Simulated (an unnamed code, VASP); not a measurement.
# Cross-check of Ir2Rh (Ir-Rh-Ir stack, (100) layers) between VASP and the unnamed code, part 2 of 2

Aim: how closely do two programs agree when they are given the same cell, functional and k mesh? The structure shown is the start of the unnamed-code relaxation below; VASP solves that cell, so the two are compared at the walk's first step.

VASP 6.6.1 and the unnamed code.

So far: The starting structure; the unnamed code: relaxation, PBEsol.

### 3. VASP: single point, PBEsol, start cell

Level of this step: VASP Kohn-Sham DFT of a periodic cell, PBEsol, VASP PAW PBE potentials, recommended; plane waves and PAW (Ir, Rh_pv) (VASP).

The same cell, functional, mesh and smearing now go to VASP, with its own data sets.

Lines of VASP's logs that name or quote its potential files are left out.

The input, INCAR:

```
ALGO     = Fast           # electronic algorithm
DIPOL    = 0.5 0.5 0.236
EDIFF    = 1E-6           # SCF threshold, eV
ENCUT    = 520            # plane-wave cutoff, eV
GGA      = PS             # functional
IDIPOL   = 3            
ISIF     = 2              # what is computed and relaxed
ISMEAR   = 1              # smearing method
LASPH    = True           # aspherical terms in the spheres
LCHARG   = False          # write CHGCAR
LDIPOL   = True         
LREAL    = False          # projectors in reciprocal space
LWAVE    = False          # write WAVECAR
NBANDS   = 24             # bands
NELM     = 60             # most SCF steps
PREC     = Accurate       # precision mode
SIGMA    = 0.2            # smearing width, eV
```

The input, POSCAR:

```
Ir2Rh
1.0
    2.6157469537      0.0000000000      0.0000000000
    0.0000000000      2.6157469537      0.0000000000
    0.0000000000      0.0000000000     31.4000000960
Ir Rh
2 1
Direct
    0.0000000000      0.0000000000      0.1754379254
    0.0000000000      0.0000000000      0.2958996528
    0.5000000000      0.5000000000      0.2356687891
```

The input, KPOINTS:

```
k-points
0
Gamma
  12 12 1
```

Potentials, in the order of the species: Ir and Rh_pv (PBE family, release 64).

Run with:

```console
$ mpirun -np 1 vasp_std > vasp.out
```

Numbers of over 12 decimals in the logs are rounded to 6 here.

Output:

```text
[banner, memory and clock lines left out]
POSCAR found type information on POSCAR IrRh
 POSCAR found :  2 types and       3 ions
|                                                                             |
|                                                                             |
|     You enforced a specific xc type in the INCAR file but a different       |
|     [... a line on the potential file left out ...]
|     I HOPE YOU KNOW WHAT YOU ARE DOING!                                     |
|                                                                             |

 LDA part: xc-table for (Slater+PW92), standard interpolation
 POSCAR, INCAR and KPOINTS ok, starting setup
 FFT: planning ... GRIDC
 FFT: planning ... GRID_SOFT
 FFT: planning ... GRID
 WAVECAR not read
 entering main loop
N       E                     dE             d eps       ncg     rms          rms(c)
DAV:   1     0.246198029640E+03    0.24620E+03   -0.15286E+04  1688   0.108E+03
DAV:   2    -0.107918930160E+02   -0.25699E+03   -0.23726E+03  1400   0.317E+02
DAV:   3    -0.263146599471E+02   -0.15523E+02   -0.14229E+02  1696   0.722E+01
DAV:   4    -0.266654875193E+02   -0.35083E+00   -0.34828E+00  1736   0.128E+01
DAV:   5    -0.266728782248E+02   -0.73907E-02   -0.73858E-02  1912   0.148E+00    0.230E+01
RMM:   6    -0.250848467513E+02    0.15880E+01   -0.31828E+00  1399   0.153E+01    0.916E+00
RMM:   7    -0.260541833382E+02   -0.96934E+00   -0.34945E+00  1398   0.131E+01    0.103E+01
RMM:   8    -0.249561663638E+02    0.10980E+01   -0.71590E-01  1421   0.673E+00    0.277E+00
RMM:   9    -0.249125864648E+02    0.43580E-01   -0.18182E-01  1462   0.313E+00    0.105E+00
RMM:  10    -0.249109397320E+02    0.16467E-02   -0.25137E-02  1506   0.112E+00    0.864E-01
RMM:  11    -0.249053504845E+02    0.55892E-02   -0.16235E-02  1508   0.986E-01    0.178E-01
RMM:  12    -0.249053221955E+02    0.28289E-04   -0.24585E-03  1580   0.321E-01    0.694E-02
RMM:  13    -0.249053124332E+02    0.97623E-05   -0.40991E-04  1548   0.167E-01    0.279E-02
RMM:  14    -0.249053346882E+02   -0.22255E-04   -0.16753E-04  1652   0.825E-02    0.243E-02
RMM:  15    -0.249053560808E+02   -0.21393E-04   -0.73200E-05  1503   0.564E-02    0.148E-02
RMM:  16    -0.249053682695E+02   -0.12189E-04   -0.12115E-05  1441   0.284E-02    0.854E-03
RMM:  17    -0.249054271798E+02   -0.58910E-04   -0.18789E-05  1500   0.178E-02    0.558E-03
RMM:  18    -0.249054382591E+02   -0.11079E-04   -0.16956E-06  1059   0.868E-03    0.462E-03
RMM:  19    -0.249054524784E+02   -0.14219E-04   -0.90067E-07  1022   0.565E-03    0.322E-03
RMM:  20    -0.249054689102E+02   -0.16432E-04   -0.15660E-06  1030   0.648E-03    0.103E-03
RMM:  21    -0.249054751279E+02   -0.62177E-05   -0.33028E-07   944   0.392E-03    0.140E-03
RMM:  22    -0.249054793957E+02   -0.42679E-05   -0.18066E-07   851   0.229E-03    0.630E-04
RMM:  23    -0.249054809819E+02   -0.15862E-05   -0.60883E-08   650   0.162E-03    0.257E-04
RMM:  24    -0.249054815188E+02   -0.53695E-06   -0.17630E-08   413   0.122E-03
   1 F= -.24905482E+02 E0= -.24904160E+02  d E =-.396419E-02
```

From OUTCAR (step 3):

```text
 ion  position               nearest neighbor table
   1  0.000  0.000  0.175-   3 2.65   3 2.65   3 2.65   3 2.65
   2  0.000  0.000  0.296-   3 2.65   3 2.65   3 2.65   3 2.65
   3  0.500  0.500  0.236-   2 2.65   2 2.65   2 2.65   2 2.65   1 2.65   1 2.65   1 2.65   1 2.65

----------------------------------------------------------------------------------------

  volume of cell :     214.8429

  direct lattice vectors                    reciprocal lattice vectors
     2.615746954  0.000000000  0.000000000     0.382299977  0.000000000  0.000000000
     0.000000000  2.615746954  0.000000000     0.000000000  0.382299977  0.000000000
     0.000000000  0.000000000 31.400000096     0.000000000  0.000000000  0.031847134

 Following reciprocal coordinates:
            Coordinates               Weight
  0.000000  0.000000  0.000000      1.000000
  0.083333  0.000000  0.000000      4.000000
  0.166667  0.000000  0.000000      4.000000
  0.250000  0.000000  0.000000      4.000000
  0.333333  0.000000  0.000000      4.000000
  0.416667  0.000000  0.000000      4.000000
  0.500000  0.000000  0.000000      2.000000
  0.083333  0.083333  0.000000      4.000000
  0.166667  0.083333  0.000000      8.000000
  0.250000  0.083333  0.000000      8.000000
  0.333333  0.083333  0.000000      8.000000
  0.416667  0.083333  0.000000      8.000000
  0.500000  0.083333  0.000000      4.000000
  0.166667  0.166667  0.000000      4.000000
  0.250000  0.166667  0.000000      8.000000
  0.333333  0.166667  0.000000      8.000000
  0.416667  0.166667  0.000000      8.000000
  0.500000  0.166667  0.000000      4.000000
  0.250000  0.250000  0.000000      4.000000
  0.333333  0.250000  0.000000      8.000000
  0.416667  0.250000  0.000000      8.000000
  0.500000  0.250000  0.000000      4.000000
  0.333333  0.333333  0.000000      4.000000
[...]
14      -4.6019      2.00000
     15      -3.5868      2.00000
     16      -3.2513      2.00000
     17      -2.6659      2.06672
     18      -2.3321      0.20446
     19      -1.7055     -0.00000
     20      -1.0958     -0.00000
     21       2.1767      0.00000
     22       4.7475      0.00000
     23       5.9539      0.00000
     24       6.2508      0.00000

 k-point    17 :       0.4167    0.1667    0.0000
  band No.  band energies     occupation
      1     -49.7052      2.00000
      2     -49.4394      2.00000
      3     -49.3202      2.00000
      4      -8.6753      2.00000
      5      -8.4013      2.00000
      6      -7.3466      2.00000
      7      -7.1942      2.00000
      8      -7.0924      2.00000
      9      -6.1134      2.00000
     10      -5.9797      2.00000
     11      -5.3611      2.00000
     12      -4.9392      2.00000
     13      -4.6779      2.00000
     14      -4.0830      2.00000
     15      -3.2473      2.00000
     16      -2.7517      2.05122
     17      -2.4684      1.21594
     18      -1.4987     -0.00000
     19      -0.6667     -0.00000
     20       0.0704     -0.00000
     21       2.8060      0.00000
     22       4.3533      0.00000
     23       5.0286      0.00000
     24       6.5390      0.00000

 k-point    18 :       0.5000    0.1667    0.0000
  band No.  band energies     occupation
      1     -49.7389      2.00000
      2     -49.4358      2.00000
      3     -49.3169      2.00000
      4      -8.7646      2.00000
      5      -8.3691      2.00000
      6      -7.3909      2.00000
      7      -7.3085      2.00000
      8      -6.7751      2.00000
      9      -6.4229      2.00000
     10      -5.9318      2.00000
     11      -5.4769      2.00000
     12      -4.9816      2.00000
     13      -4.5823      2.00000
     14      -3.5549      2.00000
     15      -3.5428      2.00000
     16      -2.5101      1.53633
     17      -2.3968      0.62275
     18      -1.3551     -0.00000
     19       0.8696     -0.00000
     20       1.2271     -0.00000
     21       2.0192      0.00000
     22       3.8105      0.00000
     23       3.9916      0.00000
     24       7.6817      0.00000

 k-point    19 :       0.2500    0.2500    0.0000
  band No.  band energies     occupation
      1     -49.4752      2.00000
      2     -49.4660      2.00000
      3     -49.4496      2.00000
      4      -8.6481      2.00000
      5      -7.6789      2.00000
      6      -7.6150      2.00000
      7      -7.4628      2.00000
      8      -6.8491      2.00000
      9      -6.2830      2.00000
     10      -6.0772      2.00000
     11      -4.8879      2.00000
     12      -4.8791      2.00000
     13      -4.7676      2.00000
     14      -4.0899      2.00000
     15      -4.0497      2.00000
     16      -3.6777      2.00000
     17      -3.5102      2.00000
     18      -2.7626      2.04618
     19      -1.7572     -0.00001
     20      -1.1071     -0.00000
     21       2.2583      0.00000
     22       4.4633      0.00000
     23       5.6842      0.00000
     24       6.0541      0.00000

 [... further k-points ...]

------------------------ aborting loop because EDIFF is reached ----------------------------------------

 vacuum level on the upper side and lower side of the slab       (xc-potential included)        -0.009        -0.009

  FORCE on cell =-STRESS in cart. coord.  units (eV):
  Direction    XX          YY          ZZ          XY          YZ          ZX
  --------------------------------------------------------------------------------------
  augment   183.09006   183.09006   186.78815     0.00000     0.00000    -0.00000
  -------------------------------------------------------------------------------------
  Total        0.1546855      0.1546855      0.0591157      0.0000000      0.0000000     -0.0000000
  in kB        1.1535570      1.1535570      0.4408517      0.0000000      0.0000000     -0.0000000
  external PRESSURE =       0.9159886 kB  Pullay stress =       0.0000000 kB

 VOLUME and BASIS-vectors are now :
 -----------------------------------------------------------------------------
  energy-cutoff  :      520.00
  volume of cell :      214.84
      direct lattice vectors                 reciprocal lattice vectors
     2.615746954  0.000000000  0.000000000     0.382299977  0.000000000  0.000000000
     0.000000000  2.615746954  0.000000000     0.000000000  0.382299977  0.000000000
     0.000000000  0.000000000 31.400000096     0.000000000  0.000000000  0.031847134

 POSITION                                       TOTAL-FORCE (eV/Angst)
 -----------------------------------------------------------------------------------
      0.00000      0.00000      5.50875        -0.000000      0.000000     -0.021695
      0.00000      0.00000      9.29125        -0.000000      0.000000      0.021695
      1.30787      1.30787      7.40000         0.000000      0.000000     -0.000000
 -----------------------------------------------------------------------------------
    total drift:                               -0.000000     -0.000000      0.000079

  FREE ENERGIE OF THE ION-ELECTRON SYSTEM (eV)
  ---------------------------------------------------
  free  energy   TOTEN  =       -24.9054815188 eV

  energy  without entropy=      -24.9015173248  energy(sigma->0) =      -24.90416012

 vacuum level on the upper side and lower side of the slab         3.156         3.156

[... 5 further parts left out ...]
```

The run ends at a pressure of 0.09 GPa, with forces up to 0.022 eV/Å.

### 4. Differences

Known differences besides the potentials themselves: the unnamed code cuts the interaction across the vacuum, VASP repeats the sheet with a dipole correction (LDIPOL); the data sets hold 51 valence electrons in the unnamed code (on its default PAW (the set named soft_2) files) and 33 in VASP; the cutoff is 420 eV in the unnamed code and 520 eV in VASP; the unnamed code makes its cores anew for this functional, VASP keeps those of its PBE data sets. Total energies have different zeros and are not compared.

The largest component of a force difference here is 18 meV/Å. Where the cell holds vacuum, a pressure given here is an average over it and none of the material.

### 5. Outcome

| Property | Result |
| --- | --- |
| r.m.s. force difference (single point, PBEsol, start cell) | 8.7 meV/Å |

**Reading.** The r.m.s. force difference is 8.7 meV/Å (single point, PBEsol, start cell), within the 12 meV/Å picked in this series as the mark of a large difference. The data sets hold unlike numbers of valence electrons (51 in the unnamed code and 33 in VASP), so part of the differences may come from the potentials. 1 further pair of this series is not shown here. Such differences can come from data sets, numerical settings and the points named under the comparisons, not from the functional's error against experiment.

[Lines on the potential files, build, host, timing and source positions are cut from VASP's logs without a mark.]

[Logs are printed without paths, hosts, clocks, repeated set-up lines and the standing remarks that a program may print on its own settings, such as how far it seeks lower states.]

[Hosts, paths, dates, database ids (printed as entryN), source tags and the programs' standing remarks are cut or masked in the printed files.]

[VASP runs that did not converge can be left out without a line of their own.]
